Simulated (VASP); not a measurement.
Computed with PBEsol GGA, VASP's PBE PAW potentials (set 64) (plane waves; VASP).

The input files of a VASP run:

### INCAR
```
SYSTEM = TlBr
PREC = Accurate
ENCUT = 480
EDIFF = 1E-7
NELM = 100
ALGO = Normal
LREAL = .FALSE.
LASPH = .TRUE.
ISMEAR = 0
SIGMA = 0.05
GGA = PS
LMAXMIX = 4
LWAVE = .FALSE.
LCHARG = .FALSE.
ISIF = 2
```

KPOINTS:
```
Automatic mesh
0
Gamma
6 6 6
0 0 0
```

**POSCAR**
```
TlBr
1
    3.9104678260    -0.0000000000    -0.0000000000
   -0.0000000000     3.9104678260    -0.0000000000
    0.0000000000    -0.0000000000     3.9104678260
Tl Br
1 1
Direct
  0.0000000000   0.0000000000   0.0000000000
  0.5000000000   0.5000000000   0.5000000000
```

POTCAR, in this order: Tl_d Br (PBE.64 set). Program: vasp_std.

Unless said otherwise, spin-orbit coupling is left out, though it shifts the bands of the heavy elements here.

**Question.** What does the run give for the energy per atom (σ→0), band gap (on the k-mesh)?

**Answer.** 
| Item | Value |
|---|---|
| energy per atom (σ→0) | -3.015 eV/atom |
| band gap (on the k-mesh) | 1.58 eV |

OSZICAR:
```
...
DAV:   7    -0.603118926561E+01    0.18880E-01   -0.10239E-01   584   0.169E+00    0.925E-01
DAV:   8    -0.603075565300E+01    0.43361E-03   -0.12238E-02   596   0.852E-01    0.142E-01
DAV:   9    -0.603059367642E+01    0.16198E-03   -0.87843E-04   658   0.199E-01    0.562E-02
DAV:  10    -0.603064936039E+01   -0.55684E-04   -0.14328E-04   578   0.736E-02    0.140E-02
DAV:  11    -0.603064569915E+01    0.36612E-05   -0.20429E-05   578   0.341E-02    0.403E-03
DAV:  12    -0.603064598077E+01   -0.28162E-06   -0.15688E-06   620   0.910E-03    0.148E-03
DAV:  13    -0.603064598480E+01   -0.40338E-08   -0.68560E-08   340   0.200E-03
   1 F= -.60306460E+01 E0= -.60306460E+01  d E =-.339767E-13
```

The compound is TlBr in the CsCl type structure. It was relaxed first, which changed the volume by -6 %.
